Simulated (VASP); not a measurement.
Computed with PBE GGA, VASP's PBE PAW potentials (set 64) (plane waves; VASP).

The input files of a VASP run:

File KPOINTS:
```
Automatic mesh
0
Gamma
1 1 1
0 0 0
```

File POSCAR:
```
Mg27S26
1
    0.0000000000     8.5379150274     8.5379150274
    8.5379150274     0.0000000000     8.5379150274
    8.5379150274     8.5379150274     0.0000000000
Mg S
27 26
Direct
  0.0000000000   0.0000000000   0.0000000000
  0.0000000000   0.0000000000   0.3333330000
  0.0000000000   0.0000000000   0.6666670000
  0.0000000000   0.3333330000   0.0000000000
  0.0000000000   0.3333330000   0.3333330000
  0.0000000000   0.3333330000   0.6666670000
  0.0000000000   0.6666670000   0.0000000000
  0.0000000000   0.6666670000   0.3333330000
  0.9988430000   0.6677750000   0.6622740000
  0.3333330000   0.0000000000   0.0000000000
  0.3333330000   0.0000000000   0.3333330000
  0.3333330000   0.0000000000   0.6666670000
  0.3333330000   0.3333330000   0.0000000000
  0.3333330000   0.3333330000   0.3333330000
  0.3315790000   0.3374560000   0.6650250000
  0.3333330000   0.6666670000   0.0000000000
  0.3343790000   0.6653890000   0.3366200000
  0.3336830000   0.6674170000   0.6635770000
  0.6666670000   0.0000000000   0.0000000000
  0.6666670000   0.0000000000   0.3333330000
  0.6666670000   0.0000000000   0.6666670000
  0.6666670000   0.3333330000   0.0000000000
  0.6666670000   0.3333330000   0.3333330000
  0.6666670000   0.3333330000   0.6666670000
  0.6666670000   0.6666670000   0.0000000000
  0.6666670000   0.6666670000   0.3333330000
  0.6666670000   0.6666670000   0.6666670000
  0.2500000000   0.2500000000   0.2500000000
  0.2500000000   0.2500000000   0.5833330000
  0.2500000000   0.2500000000   0.9166670000
  0.2500000000   0.5833330000   0.2500000000
  0.2500000000   0.5833330000   0.9166670000
  0.2500000000   0.9166670000   0.2500000000
  0.2500000000   0.9166670000   0.5833330000
  0.2500000000   0.9166670000   0.9166670000
  0.5833330000   0.2500000000   0.2500000000
  0.5833330000   0.2500000000   0.5833330000
  0.5833330000   0.2500000000   0.9166670000
  0.5833330000   0.5833330000   0.2500000000
  0.5833330000   0.5833330000   0.5833330000
  0.5833330000   0.5833330000   0.9166670000
  0.5833330000   0.9166670000   0.2500000000
  0.5833330000   0.9166670000   0.5833330000
  0.5833330000   0.9166670000   0.9166670000
  0.9166670000   0.2500000000   0.2500000000
  0.9166670000   0.2500000000   0.5833330000
  0.9166670000   0.2500000000   0.9166670000
  0.9166670000   0.5833330000   0.2500000000
  0.9166670000   0.5833330000   0.5833330000
  0.9166670000   0.5833330000   0.9166670000
  0.9166670000   0.9166670000   0.2500000000
  0.9166670000   0.9166670000   0.5833330000
  0.9166670000   0.9166670000   0.9166670000
```

### INCAR
```
# general
SYSTEM =Mg27S26
PREC   =Normal
ENCUT  =400
LREAL  =Auto
LASPH  =T
ISYM   =0
NELECT =211.0

# electronic loop
EDIFF  =1E-5
NELM   =100   # most electronic steps
NELMIN =4
ALGO   =Fast

# smearing
ISMEAR =0   # Gaussian
SIGMA  =0.05   # width (eV)

# functional
GGA    =PE   # PBE

# spin
ISPIN  =2
NUPDOWN=1

# ions
IBRION =2   # conjugate gradients
NSW    =60
ISIF   =2   # forces and stress, cell fixed
EDIFFG =-0.03   # ionic stop

# output
LWAVE  =F
LCHARG =F
LORBIT =10
```

POTCAR, in this order: Mg S (PBE.64 set). Program: vasp_gam. The INCAR's line for the spin-polarised start is left out here.

What VASP printed:

**OSZICAR**
```
...
DAV:   3    -0.224381635910E+03   -0.16640E+03   -0.16532E+03   624   0.781E+01
DAV:   4    -0.229169504092E+03   -0.47879E+01   -0.47722E+01   624   0.160E+01
DAV:   5    -0.229281665562E+03   -0.11216E+00   -0.11205E+00   648   0.260E+00    0.237E+01
RMM:   6    -0.214707547126E+03    0.14574E+02   -0.33222E+01   537   0.888E+00    0.163E+01
RMM:   7    -0.213995608440E+03    0.71194E+00   -0.19569E+01   536   0.694E+00    0.125E+01
RMM:   8    -0.214039911058E+03   -0.44303E-01   -0.55499E-01   542   0.175E+00    0.810E+00
RMM:   9    -0.214175991084E+03   -0.13608E+00   -0.18216E+00   570   0.250E+00    0.603E+00
RMM:  10    -0.214052267611E+03    0.12372E+00   -0.26891E-01   536   0.992E-01    0.187E+00
RMM:  11    -0.214050708646E+03    0.15590E-02   -0.59913E-02   542   0.462E-01    0.107E+00
RMM:  12    -0.214051965384E+03   -0.12567E-02   -0.10957E-02   537   0.199E-01    0.437E-01
RMM:  13    -0.214053248983E+03   -0.12836E-02   -0.13983E-02   536   0.203E-01    0.264E-01
RMM:  14    -0.214053227231E+03    0.21753E-04   -0.12066E-03   542   0.820E-02    0.184E-01
RMM:  15    -0.214053040085E+03    0.18715E-03   -0.54805E-04   540   0.454E-02    0.276E-02
RMM:  16    -0.214053086230E+03   -0.46145E-04   -0.11161E-04   527   0.251E-02    0.161E-02
RMM:  17    -0.214053093280E+03   -0.70500E-05   -0.17579E-05   332   0.105E-02
   1 F= -.21405309E+03 E0= -.21405309E+03  d E =-.214053E+03  mag=     1.0000
       N       E                     dE             d eps       ncg     rms          rms(c)
DAV:   1    -0.214080970470E+03   -0.27884E-01   -0.47352E-01   640   0.135E+00    0.532E-01
RMM:   2    -0.214083286548E+03   -0.23161E-02   -0.27896E-02   538   0.402E-01    0.838E-02
RMM:   3    -0.214083478839E+03   -0.19229E-03   -0.39157E-03   540   0.162E-01    0.122E-01
RMM:   4    -0.214083455512E+03    0.23327E-04   -0.79853E-04   547   0.701E-02    0.990E-02
RMM:   5    -0.214083441738E+03    0.13774E-04   -0.40828E-04   538   0.400E-02    0.269E-02
RMM:   6    -0.214083446800E+03   -0.50620E-05   -0.82581E-05   482   0.193E-02
   2 F= -.21408345E+03 E0= -.21408345E+03  d E =-.303535E-01  mag=     1.0000
       N       E                     dE             d eps       ncg     rms          rms(c)
DAV:   1    -0.214101661038E+03   -0.18219E-01   -0.26664E+00   548   0.321E+00    0.126E+00
RMM:   2    -0.214114124148E+03   -0.12463E-01   -0.15182E-01   538   0.954E-01    0.203E-01
RMM:   3    -0.214115167532E+03   -0.10434E-02   -0.21544E-02   537   0.386E-01    0.298E-01
RMM:   4    -0.214115091481E+03    0.76051E-04   -0.44139E-03   546   0.167E-01    0.256E-01
RMM:   5    -0.214114967448E+03    0.12403E-03   -0.23117E-03   537   0.956E-02    0.627E-02
RMM:   6    -0.214115004545E+03   -0.37097E-04   -0.49112E-04   570   0.464E-02    0.463E-02
RMM:   7    -0.214115000680E+03    0.38646E-05   -0.20455E-04   535   0.263E-02    0.203E-02
RMM:   8    -0.214115000474E+03    0.20653E-06   -0.31183E-05   368   0.135E-02
   3 F= -.21411500E+03 E0= -.21411500E+03  d E =-.619072E-01  mag=     1.0000
       N       E                     dE             d eps       ncg     rms          rms(c)
DAV:   1    -0.214135061618E+03   -0.20061E-01   -0.52256E-01   560   0.147E+00    0.530E-01
RMM:   2    -0.214137225804E+03   -0.21642E-02   -0.27835E-02   536   0.415E-01    0.997E-02
RMM:   3    -0.214137481630E+03   -0.25583E-03   -0.43206E-03   538   0.177E-01    0.151E-01
RMM:   4    -0.214137482395E+03   -0.76502E-06   -0.84060E-04   550   0.762E-02    0.132E-01
RMM:   5    -0.214137437207E+03    0.45188E-04   -0.66746E-04   540   0.473E-02    0.354E-02
RMM:   6    -0.214137445780E+03   -0.85729E-05   -0.12764E-04   502   0.222E-02    0.286E-02
RMM:   7    -0.214137437638E+03    0.81424E-05   -0.24659E-05   344   0.101E-02
   4 F= -.21413744E+03 E0= -.21413744E+03  d E =-.224372E-01  mag=     1.0000
       N       E                     dE             d eps       ncg     rms          rms(c)
DAV:   1    -0.214145477723E+03   -0.80319E-02   -0.23381E+00   536   0.309E+00    0.112E+00
RMM:   2    -0.214155288022E+03   -0.98103E-02   -0.12516E-01   536   0.879E-01    0.212E-01
RMM:   3    -0.214156397666E+03   -0.11096E-02   -0.19202E-02   538   0.372E-01    0.329E-01
RMM:   4    -0.214156382779E+03    0.14887E-04   -0.37405E-03   547   0.161E-01    0.282E-01
RMM:   5    -0.214156184485E+03    0.19829E-03   -0.28759E-03   539   0.989E-02    0.715E-02
RMM:   6    -0.214156229154E+03   -0.44669E-04   -0.58915E-04   540   0.471E-02    0.583E-02
RMM:   7    -0.214156192336E+03    0.36817E-04   -0.11426E-04   535   0.219E-02    0.336E-02
RMM:   8    -0.214156198024E+03   -0.56871E-05   -0.48886E-04   565   0.334E-02    0.270E-02
RMM:   9    -0.214156175723E+03    0.22300E-04   -0.70597E-05   484   0.179E-02    0.957E-03
RMM:  10    -0.214156175763E+03   -0.39192E-07   -0.14630E-05   335   0.718E-03
   5 F= -.21415618E+03 E0= -.21415618E+03  d E =-.411753E-01  mag=     1.0000
       N       E                     dE             d eps       ncg     rms          rms(c)
DAV:   1    -0.214157447135E+03   -0.12714E-02   -0.16824E+00   644   0.252E+00    0.864E-01
RMM:   2    -0.214164204373E+03   -0.67572E-02   -0.81058E-02   540   0.722E-01    0.116E-01
RMM:   3    -0.214164805794E+03   -0.60142E-03   -0.11153E-02   537   0.296E-01    0.223E-01
RMM:   4    -0.214164800938E+03    0.48565E-05   -0.19633E-03   541   0.124E-01    0.197E-01
RMM:   5    -0.214164704116E+03    0.96821E-04   -0.12025E-03   538   0.697E-02    0.251E-02
RMM:   6    -0.214164718852E+03   -0.14736E-04   -0.19093E-04   545   0.335E-02    0.218E-02
RMM:   7    -0.214164715742E+03    0.31099E-05   -0.43015E-05   420   0.157E-02
   6 F= -.21416472E+03 E0= -.21416472E+03  d E =-.853998E-02  mag=     1.0000
       N       E                     dE             d eps       ncg     rms          rms(c)
DAV:   1    -0.214164645007E+03    0.73845E-04   -0.10742E-01   704   0.635E-01    0.217E-01
RMM:   2    -0.214165080678E+03   -0.43567E-03   -0.52588E-03   536   0.183E-01    0.306E-02
RMM:   3    -0.214165112399E+03   -0.31722E-04   -0.73010E-04   537   0.749E-02    0.593E-02
RMM:   4    -0.214165111000E+03    0.13998E-05   -0.13435E-04   531   0.317E-02    0.519E-02
RMM:   5    -0.214165104486E+03    0.65132E-05   -0.74169E-05   491   0.175E-02
   7 F= -.21416510E+03 E0= -.21416510E+03  d E =-.892872E-02  mag=     1.0000
       N       E                     dE             d eps       ncg     rms          rms(c)
DAV:   1    -0.214165053607E+03    0.57393E-04   -0.64856E-03   656   0.157E-01    0.548E-02
RMM:   2    -0.214165083087E+03   -0.29479E-04   -0.35993E-04   536   0.469E-02    0.860E-03
RMM:   3    -0.214165087385E+03   -0.42985E-05   -0.55895E-05   452   0.205E-02    0.169E-02
RMM:   4    -0.214165087528E+03   -0.14302E-06   -0.96819E-06   311   0.856E-03
   8 F= -.21416509E+03 E0= -.21416509E+03  d E =-.891177E-02  mag=     1.0000
       N       E                     dE             d eps       ncg     rms          rms(c)
DAV:   1    -0.214165093406E+03   -0.60214E-05   -0.22919E-03   632   0.934E-02    0.278E-02
RMM:   2    -0.214165103001E+03   -0.95943E-05   -0.11332E-04   534   0.276E-02    0.469E-03
RMM:   3    -0.214165103488E+03   -0.48717E-06   -0.14533E-05   310   0.108E-02    0.966E-03
RMM:   4    -0.214165103365E+03    0.12241E-06   -0.22184E-06   276   0.399E-03
   9 F= -.21416510E+03 E0= -.21416510E+03  d E =-.892760E-02  mag=     1.0000
       N       E                     dE             d eps       ncg     rms          rms(c)
DAV:   1    -0.214165717984E+03   -0.61450E-03   -0.12472E-01   600   0.706E-01    0.256E-01
RMM:   2    -0.214166280717E+03   -0.56273E-03   -0.68723E-03   540   0.207E-01    0.323E-02
RMM:   3    -0.214166340661E+03   -0.59944E-04   -0.97408E-04   539   0.859E-02    0.636E-02
RMM:   4    -0.214166331141E+03    0.95210E-05   -0.16549E-04   537   0.362E-02    0.400E-02
RMM:   5    -0.214166330513E+03    0.62712E-06   -0.60244E-05   494   0.179E-02
  10 F= -.21416633E+03 E0= -.21416633E+03  d E =-.122715E-02  mag=     1.0000
```

### OUTCAR
```
------------------------ aborting loop because EDIFF is reached ----------------------------------------
  FORCE on cell =-STRESS in cart. coord.  units (eV):
  Direction    XX          YY          ZZ          XY          YZ          ZX
  --------------------------------------------------------------------------------------
  Total        9.7591978      9.7652262      9.7605753     -0.0291664      0.0172893      0.0058930
  in kB       12.5614340     12.5691934     12.5632071     -0.0375412      0.0222537      0.0075851
  external PRESSURE =      12.5646115 kB  Pullay stress =       0.0000000 kB
  volume of cell :     1244.76
      direct lattice vectors                 reciprocal lattice vectors
     0.000000000  8.537915027  8.537915027    -0.058562307  0.058562307  0.058562307
     8.537915027  0.000000000  8.537915027     0.058562307 -0.058562307  0.058562307
     8.537915027  8.537915027  0.000000000     0.058562307  0.058562307 -0.058562307
 POSITION                                       TOTAL-FORCE (eV/Angst)
 -----------------------------------------------------------------------------------
      0.00282      8.53483      8.53491        -0.000912      0.000713      0.000990
      2.84450      2.84712      0.00347        -0.001735      0.006783     -0.006630
     14.22660      5.69249      8.53726        -0.005220     -0.006341      0.001087
     11.38319      8.53732      2.85021        -0.001179     -0.003793      0.001121
      5.69068      2.84590      2.84658        -0.000366      0.000368      0.000315
      8.53547      5.69201      2.84620         0.002993     -0.003811      0.006709
     14.22252      8.53469      5.69446         0.005321      0.003062     -0.003177
      8.53288      2.84573      5.69361         0.007294      0.006040      0.000316
     11.29566      5.76915      5.77680         0.004502      0.000003     -0.002974
     17.07167     11.38270     11.38511         0.004330      0.002036     -0.001803
      2.84720      5.69003      2.84552        -0.004311      0.003841     -0.008563
     14.23244      8.54309     11.38600        -0.001895     -0.009473     -0.003672
     11.38384     11.37884      5.69287        -0.000516      0.001106      0.000934
      5.69538      5.69089      5.69243         0.002430      0.001457      0.002679
      8.63421      8.44031      5.78827        -0.006776      0.005730     -0.006262
     14.23039     11.38413      8.54323         0.002013     -0.000344     -0.003548
      8.63192      5.78967      8.44486        -0.004911     -0.014419      0.007296
     11.29231      8.44554      8.44954         0.002719      0.004419      0.005556
      0.00337      5.69498      5.69496        -0.001511     -0.001652     -0.001493
      2.84311      8.53475      5.69508         0.000100      0.000527     -0.000053
      5.69648     11.37924      5.68628        -0.006118      0.005768      0.008035
      2.84299      5.69514      8.53436         0.001178     -0.001816      0.001841
      5.69389      8.53875      8.53911         0.005783     -0.004130      0.000813
      8.53695     11.38101      8.53671         0.001405     -0.002552      0.002689
     14.22973     14.22340     11.38406         0.004167      0.005698     -0.002861
      8.53420      8.53956     11.38460         0.005732     -0.005790     -0.006851
     11.39047     11.38073     11.38107        -0.012363      0.002689      0.003429
      4.26858      4.26824      4.27107        -0.003592      0.002570      0.002907
      7.14222      7.12292      4.29628        -0.002167     -0.003635     -0.003430
      9.95161      9.93294      4.29679         0.001831      0.004022     -0.003143
      7.14119      4.29621      7.12584         0.001362     -0.004590     -0.002808
     12.78009      9.93396      7.12619         0.000586      0.002031     -0.001108
      9.95110      4.29587      9.93564         0.004343     -0.002818      0.001812
     12.78209      7.12309      9.93688         0.000364     -0.001769     -0.000278
     15.65569      9.95871      9.95868        -0.001416     -0.000033      0.002595
      4.27124      7.11488      7.11495         0.003281      0.000628      0.000777
      7.14297      9.93207      7.10657        -0.006130      0.001407      0.000586
      9.96109     12.80469      7.11459         0.000069     -0.003018      0.000713
      7.13980      7.10665      9.93625        -0.001055      0.001290      0.001908
      9.96689      9.93435      9.93545        -0.001606     -0.003244      0.001727
     12.80472     12.80921      9.95774        -0.000646     -0.002977      0.004175
      9.96063      7.11514     12.80526        -0.000152      0.000120     -0.004794
     12.80531      9.95778     12.80929         0.001160      0.002102     -0.002426
     15.65593     12.80881     12.80939        -0.002354     -0.002470     -0.000782
      4.26774      9.95958      9.96210        -0.002644     -0.002307     -0.003590
      7.11404     12.80645      9.95957         0.001198      0.004222     -0.002391
      9.96084     15.65292      9.96255        -0.000334     -0.001837      0.003815
      7.11006      9.95879     12.80979         0.012930     -0.000106     -0.000362
      9.96458     12.82634     12.82857         0.001622      0.005581      0.005410
     12.77949     15.64093     12.83291         0.000213     -0.001539      0.001191
      9.96044      9.96246     15.65316        -0.000051      0.004338     -0.000069
     12.78363     12.82679     15.64498        -0.007120      0.008555     -0.000355
     15.65059     15.65273     15.65269        -0.001849     -0.002644      0.001997
 -----------------------------------------------------------------------------------
    total drift:                               -0.006747      0.019554     -0.006041
  FREE ENERGIE OF THE ION-ELECTRON SYSTEM (eV)
  ---------------------------------------------------
  free  energy   TOTEN  =      -214.1663305134 eV

  energy  without entropy=     -214.1663305134  energy(sigma->0) =     -214.16633051

 total charge

# of ion       s       p       d       tot
------------------------------------------
    1        0.164   0.142   0.038   0.344
    2        0.163   0.142   0.038   0.343
    3        0.163   0.142   0.038   0.343
    4        0.163   0.142   0.038   0.343
    5        0.164   0.142   0.038   0.344
    6        0.163   0.142   0.038   0.343
    7        0.163   0.142   0.038   0.343
    8        0.163   0.142   0.038   0.343
    9        0.168   0.123   0.027   0.318
   10        0.162   0.138   0.036   0.336
   11        0.163   0.142   0.038   0.343
   12        0.162   0.138   0.036   0.336
   13        0.163   0.142   0.038   0.343
   14        0.163   0.142   0.038   0.343
   15        0.168   0.123   0.027   0.317
   16        0.162   0.138   0.036   0.336
   17        0.168   0.123   0.027   0.317
   18        0.168   0.123   0.027   0.318
   19        0.164   0.142   0.038   0.344
   20        0.164   0.142   0.038   0.344
   21        0.162   0.138   0.036   0.336
   22        0.164   0.142   0.038   0.344
   23        0.163   0.142   0.038   0.343
   24        0.163   0.142   0.038   0.343
   25        0.162   0.138   0.036   0.336
   26        0.163   0.142   0.038   0.343
   27        0.162   0.138   0.036   0.336
   28        1.313   2.508   0.000   3.822
   29        1.314   2.494   0.000   3.808
   30        1.314   2.494   0.000   3.808
   31        1.314   2.494   0.000   3.808
...
```
(Selected blocks of OUTCAR.)

CONTCAR:
```
Mg27S26
   1.00000000000000
     0.0000000000000000    8.5379150274000004    8.5379150274000004
     8.5379150274000004    0.0000000000000000    8.5379150274000004
     8.5379150274000004    8.5379150274000004    0.0000000000000000
  Mg              S
    27    26
Direct
     0.9994781580893370    0.0001696974086240    0.0001604532199256
     0.0003566985443866    0.0000500786848254    0.3331113877952766
     0.0001839092412496    0.9997390026892716    0.6665463485039919
     0.0002543955773480    0.3335757898432644    0.9996753735213337
     0.0001052207051823    0.3332996474510401    0.3332195211612644
     0.0001607612747473    0.3331995865722898    0.6665140141845094
     0.0003879921045602    0.6665729427132184    0.9992339694427342
     0.0003781634533657    0.6664834384367719    0.3329273861572445
     0.0146577098285259    0.6619477151607753    0.6610521867596488
     0.3335793677360200    0.9998975107698841    0.9996153867935826
     0.3331226411685836    0.0001579369722987    0.3333198260602983
     0.3336095463173047    0.9999715269172734    0.6669970832582982
     0.3330950866043330    0.3336804015809655    0.9996468803934627
     0.3330989986478274    0.3336249801433766    0.3334437245233612
     0.3276194353675098    0.3503291087884926    0.6609490954129494
     0.3336274242663320    0.6669950047850491    0.9997342818764319
     0.3281022547885810    0.6609991456273985    0.3500107806256036
     0.3281111691252388    0.6615377870543795    0.6610692120947655
     0.6668238538976238    0.0001966170702358    0.0001982138944488
     0.6668326425689808    0.0002014672864377    0.3327962946155837
     0.6657965897188777    0.0002062831085173    0.6669922181170431
     0.6668198529751143    0.3327632796260042    0.0002211468653181
     0.6666714585088924    0.3334683612978792    0.3334266385600265
     0.6664843027535394    0.3333750182479515    0.6665119103712438
     0.6663061648967836    0.6670471738243672    0.9996039022066253
     0.6670220015792329    0.6663949683281420    0.3331704834413106
     0.6659310660290092    0.6670724603972463    0.6670323495192102
     0.2501039353696888    0.2501438550471948    0.2498119712627783
     0.2504693236591638    0.2527304380947794    0.5837994058286570
     0.2505367459787843    0.2527230013943137    0.9128551358120383
     0.2506969724516376    0.5839147743374198    0.2524944898540807
     0.2506500359236267    0.5840026182802518    0.9128607605135092
     0.2506704278416841    0.9130372490224761    0.2524819815332365
     0.2505230399264118    0.9133306002795983    0.5837665557698488
     0.2495745295612348    0.9168320101562638    0.9168351311684875
     0.5831982663360503    0.2501369806839189    0.2501298861876066
     0.5795134457669577    0.2528406916105124    0.5837766420919906
     0.5831745748206383    0.2501189529201978    0.9165698042332002
     0.5799485261932701    0.5838309632054220    0.2524152295357490
     0.5799365015141806    0.5837487949164976    0.5836198843468313
     0.5834108373901827    0.5828857148829560    0.9168625001264384
     0.5832673302617087    0.9165434285174893    0.2500912370834246
     0.5833841525906518    0.9168994727752940    0.5829171805523813
     0.5834134510890892    0.9168817109141316    0.9168133331577543
     0.9167305803893661    0.2500763026071833    0.2497812522153157
     0.9166162282395054    0.2498949697865569    0.5833339012311290
     0.9167713893647801    0.2500881838802186    0.9165708603084211
     0.9169984115214598    0.5833428038105553    0.2494205967572663
     0.9188618431604826    0.5836792305452396    0.5834185015835440
     0.9190975827348794    0.5839525211806199    0.9128400821882221
     0.9168030788190058    0.9165671491855931    0.2500461090079086
     0.9187339051097950    0.9136781353264152    0.5835991881826655
     0.9167830182172654    0.9165325158529239    0.9165373100920226
```

The cell is charged, with a uniform compensating background. The supercell is sampled at Γ alone, which is coarse: total energies, pressure and levels can be off, energies of defects by several tenths of an eV. The run has a spin-polarised start.

The cell is a supercell with a defect, built from a database entry that may be metastable or hypothetical: vac_S, charge -1.
